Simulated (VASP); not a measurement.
All values below come from PBE GGA with D3 dispersion (zero damping), VASP's PBE PAW potentials (set 64) (plane waves; VASP 6.6.1).

VASP ran on this input.

File KPOINTS:
```
Automatic mesh
0
Gamma
15 15 15
0 0 0
```

**INCAR**
```
SYSTEM = VN
PREC = Accurate
ENCUT = 520
EDIFF = 1E-7
NELM = 100
ALGO = Normal
LREAL = .FALSE.
LASPH = .TRUE.
ISMEAR = 1
SIGMA = 0.1
GGA = PE
IVDW = 11
LMAXMIX = 4
LWAVE = .FALSE.
LCHARG = .FALSE.
ISIF = 2
```

File POSCAR:
```
VN
1.0
  0.0000000000   2.0849727912   2.0849727912
  2.0849727912   0.0000000000   2.0849727912
  2.0849727912   2.0849727912   0.0000000000
V N
1 1
direct
  0.0000000000   0.0000000000   0.0000000000
  0.5000000000   0.5000000000   0.5000000000
```

POTCAR, in this order: V_sv N (PBE.64 set). Program: vasp_std.

The run wrote:

OSZICAR:
```
       N       E                     dE             d eps       ncg     rms          rms(c)
DAV:   1     0.149401241669E+03    0.14940E+03   -0.10101E+04  3120   0.157E+03
DAV:   2    -0.166942795128E+02   -0.16610E+03   -0.16076E+03  3388   0.425E+02
DAV:   3    -0.245444615189E+02   -0.78502E+01   -0.77512E+01  3375   0.938E+01
DAV:   4    -0.246669606820E+02   -0.12250E+00   -0.12232E+00  3648   0.110E+01
DAV:   5    -0.246684446084E+02   -0.14839E-02   -0.14837E-02  3461   0.111E+00    0.281E+01
DAV:   6    -0.205920647873E+02    0.40764E+01   -0.34178E+01  3921   0.729E+01    0.104E+01
DAV:   7    -0.194490335320E+02    0.11430E+01   -0.97291E+00  3649   0.384E+01    0.907E+00
DAV:   8    -0.192920594982E+02    0.15697E+00   -0.82525E-01  3373   0.134E+01    0.134E+00
DAV:   9    -0.192814211862E+02    0.10638E-01   -0.37233E-02  3350   0.267E+00    0.410E-01
DAV:  10    -0.192796649345E+02    0.17563E-02   -0.48406E-03  4270   0.953E-01    0.336E-01
DAV:  11    -0.192793006890E+02    0.36425E-03   -0.34018E-03  3155   0.803E-01    0.181E-01
DAV:  12    -0.192792193066E+02    0.81382E-04   -0.20760E-04  3140   0.219E-01    0.716E-02
DAV:  13    -0.192792100583E+02    0.92483E-05   -0.73819E-05  3270   0.107E-01    0.853E-03
DAV:  14    -0.192792096264E+02    0.43188E-06   -0.27601E-06  3165   0.207E-02    0.306E-03
DAV:  15    -0.192792096242E+02    0.22446E-08   -0.13524E-07  1853   0.457E-03
   1 F= -.19921139E+02 E0= -.19920697E+02  d E =-.132871E-02
```

File OUTCAR:
```
------------------------ aborting loop because EDIFF is reached ----------------------------------------
 Edisp (eV)   -0.64193
  FORCE on cell =-STRESS in cart. coord.  units (eV):
  Direction    XX          YY          ZZ          XY          YZ          ZX
  --------------------------------------------------------------------------------------
  Total      -1.95468    -1.95468    -1.95468     0.00000     0.00000     0.00000
  in kB    -172.76492  -172.76492  -172.76492     0.00000     0.00000     0.00000
  external pressure =     -172.76 kB  Pullay stress =        0.00 kB
  volume of cell :       18.13
      direct lattice vectors                 reciprocal lattice vectors
     0.000000000  2.084972791  2.084972791    -0.239811283  0.239811283  0.239811283
     2.084972791  0.000000000  2.084972791     0.239811283 -0.239811283  0.239811283
     2.084972791  2.084972791  0.000000000     0.239811283  0.239811283 -0.239811283
  FREE ENERGIE OF THE ION-ELECTRON SYSTEM (eV)
  ---------------------------------------------------
  free  energy   TOTEN  =       -19.9211394918 eV

  energy  without entropy=      -19.9198107808  energy(sigma->0) =      -19.92069659
```
(Selected blocks of OUTCAR.)

### OUTCAR
```
 val. band max:       11.4042947696   @ k =  -0.4000   0.2667   0.1333

 cond. band min:      11.4110768744   @ k =  -0.3333   0.3333   0.1333


 Fermi energy:        11.4110576436

 k-point     1 :       0.0000    0.0000    0.0000
  band No.  band energies     occupation
      1     -54.0024      2.00000
      2     -27.6533      2.00000
      3     -27.6533      2.00000
      4     -27.6533      2.00000
      5      -6.2562      2.00000
      6       9.2835      2.00000
      7       9.2835      2.00000
      8       9.2835      2.00000
      9       9.9794      2.00000
     10       9.9794      2.00000
     11       9.9794      2.00000
     12      10.9867      2.00000
     13      10.9867      2.00000

 k-point     2 :       0.0667    0.0000    0.0000
  band No.  band energies     occupation
      1     -53.9997      2.00000
      2     -27.6723      2.00000
      3     -27.6550      2.00000
      4     -27.6550      2.00000
      5      -6.1699      2.00000
      6       8.6521      2.00000
      7       8.7851      2.00000
      8       8.7851      2.00000
      9      10.1186      2.00000
     10      10.1186      2.00000
     11      10.3570      2.00000
     12      11.4757      0.12034
     13      11.4757      0.12034

 k-point     3 :       0.1333    0.0000    0.0000
  band No.  band energies     occupation
      1     -53.9921      2.00000
      2     -27.7262      2.00000
      3     -27.6601      2.00000
      4     -27.6601      2.00000
      5      -5.9192      2.00000
      6       7.5816      2.00000
      7       7.9904      2.00000
      8       7.9904      2.00000
      9      10.3494      2.00000
     10      10.3494      2.00000
     11      10.7770      2.00000
     12      12.4140     -0.00000
     13      12.4140     -0.00000

 k-point     4 :       0.2000    0.0000    0.0000
  band No.  band energies     occupation
      1     -53.9809      2.00000
      2     -27.8048      2.00000
      3     -27.6676      2.00000
...
```

The compound is VN in the rock salt structure, which distorts at low temperature. This cell is one point of a volume scan, at 1.06 of the reference volume. The run is not spin-polarised, so no magnetic state was tried. VASP warned that the highest band is occupied, so more bands are needed.
